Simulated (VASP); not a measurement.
OSZICAR of a VASP run on TiN (rock salt):

File OSZICAR:
```
       N       E                     dE             d eps       ncg     rms          rms(c)
DAV:   1     0.157047249402E+03    0.15705E+03   -0.98788E+03  2880   0.194E+03
DAV:   2    -0.107927902086E+02   -0.16784E+03   -0.16101E+03  3060   0.458E+02
DAV:   3    -0.238406013382E+02   -0.13048E+02   -0.12809E+02  3508   0.126E+02
DAV:   4    -0.245407161206E+02   -0.70011E+00   -0.68472E+00  4052   0.273E+01
DAV:   5    -0.245570497253E+02   -0.16334E-01   -0.16333E-01  3652   0.373E+00    0.207E+01
DAV:   6    -0.196792324585E+02    0.48778E+01   -0.29170E+01  3460   0.746E+01    0.678E+00
DAV:   7    -0.195072433877E+02    0.17199E+00   -0.28332E+00  3200   0.234E+01    0.584E+00
DAV:   8    -0.195332289376E+02   -0.25986E-01   -0.61652E-01  3096   0.118E+01    0.294E+00
DAV:   9    -0.194994328569E+02    0.33796E-01   -0.92910E-02  3236   0.508E+00    0.120E+00
DAV:  10    -0.194956775201E+02    0.37553E-02   -0.46383E-02  3140   0.346E+00    0.390E-01
DAV:  11    -0.194949257431E+02    0.75178E-03   -0.36044E-03  3256   0.972E-01    0.123E-01
DAV:  12    -0.194948448796E+02    0.80864E-04   -0.51831E-04  3484   0.379E-01    0.230E-02
DAV:  13    -0.194948478798E+02   -0.30001E-05   -0.43695E-05  3440   0.968E-02    0.747E-03
DAV:  14    -0.194948478684E+02    0.11322E-07   -0.23348E-06  2864   0.222E-02
   1 F= -.14570444E+02 E0= -.14570508E+02  d E =-.145704E+02
       N       E                     dE             d eps       ncg     rms          rms(c)
DAV:   1    -0.209301718974E+02   -0.14353E+01   -0.60298E+01  2904   0.127E+02    0.162E+01
DAV:   2    -0.189232464454E+02    0.20069E+01   -0.56405E+00  3268   0.451E+01    0.450E+00
DAV:   3    -0.186746626539E+02    0.24858E+00   -0.13496E+00  3520   0.114E+01    0.672E-01
DAV:   4    -0.187087104879E+02   -0.34048E-01   -0.21993E-01  3620   0.504E+00    0.960E-01
DAV:   5    -0.187360824743E+02   -0.27372E-01   -0.33671E-02  4260   0.177E+00    0.542E-01
DAV:   6    -0.187569540045E+02   -0.20872E-01   -0.26909E-02  3320   0.135E+00    0.485E-01
DAV:   7    -0.187616043072E+02   -0.46503E-02   -0.11099E-02  4448   0.109E+00    0.108E-01
DAV:   8    -0.187622064508E+02   -0.60214E-03   -0.85682E-04  3500   0.344E-01    0.290E-02
DAV:   9    -0.187622426276E+02   -0.36177E-04   -0.32308E-04  3672   0.119E-01    0.187E-02
DAV:  10    -0.187622421577E+02    0.46992E-06   -0.10110E-05  3028   0.369E-02    0.655E-03
DAV:  11    -0.187622417669E+02    0.39072E-06   -0.69186E-07  1516   0.926E-03
   2 F= -.14408167E+02 E0= -.14408207E+02  d E =0.162277E+00
       N       E                     dE             d eps       ncg     rms          rms(c)
DAV:   1    -0.205376195593E+02   -0.17754E+01   -0.32274E+01  2900   0.103E+02    0.121E+01
DAV:   2    -0.194303011255E+02    0.11073E+01   -0.52467E+00  3000   0.381E+01    0.318E+00
DAV:   3    -0.192958506592E+02    0.13445E+00   -0.93715E-01  3388   0.993E+00    0.110E+00
DAV:   4    -0.193183121074E+02   -0.22461E-01   -0.22781E-01  3172   0.523E+00    0.725E-01
DAV:   5    -0.193511676827E+02   -0.32856E-01   -0.62755E-02  4612   0.208E+00    0.399E-01
DAV:   6    -0.193550065172E+02   -0.38388E-02   -0.39219E-03  3220   0.517E-01    0.290E-01
DAV:   7    -0.193570446363E+02   -0.20381E-02   -0.35359E-03  3968   0.489E-01    0.131E-01
DAV:   8    -0.193573007383E+02   -0.25610E-03   -0.11698E-03  3516   0.310E-01    0.475E-02
DAV:   9    -0.193573546101E+02   -0.53872E-04   -0.10188E-04  3992   0.950E-02    0.208E-02
DAV:  10    -0.193573598938E+02   -0.52836E-05   -0.13402E-05  3552   0.340E-02    0.425E-03
DAV:  11    -0.193573607614E+02   -0.86761E-06   -0.27602E-06  2948   0.155E-02
   3 F= -.14600495E+02 E0= -.14600546E+02  d E =-.300509E-01
       N       E                     dE             d eps       ncg     rms          rms(c)
DAV:   1    -0.193524788453E+02    0.48810E-02   -0.47049E-03  2896   0.117E+00    0.140E-01
DAV:   2    -0.193523161210E+02    0.16272E-03   -0.59148E-04  2976   0.422E-01    0.376E-02
DAV:   3    -0.193522977539E+02    0.18367E-04   -0.11612E-04  3424   0.105E-01    0.108E-02
DAV:   4    -0.193523003087E+02   -0.25549E-05   -0.28458E-05  3212   0.618E-02    0.869E-03
DAV:   5    -0.193523036586E+02   -0.33498E-05   -0.47420E-06  3796   0.214E-02    0.492E-03
DAV:   6    -0.193523040403E+02   -0.38177E-06   -0.18052E-07  1440   0.400E-03
   4 F= -.14600525E+02 E0= -.14600576E+02  d E =-.300815E-01
```

### Question
Which electronic solver shows in the log?

### Answer
It is blocked Davidson (ALGO = Normal, or the opening steps of other solvers). The INCAR had ALGO = Normal.

### Question
Can the final energy be trusted as converged?

### Answer
The run converged. It stopped with EDIFF = 1E-6, NELM = 100, NSW = 40 and EDIFFG = -0.02 after 4 ionic steps (PBE GGA, plane waves, VASP's PBE PAW potentials (set 64)). Energy and stress use the plane-wave basis of the starting cell.

The compound is TiN in the rock salt structure. This run relaxes it under an external pressure of 45 GPa. Symmetry was kept, so distortions that lower it aren't found. The electron count is odd and the run is not spin-polarised, which forces a metal.
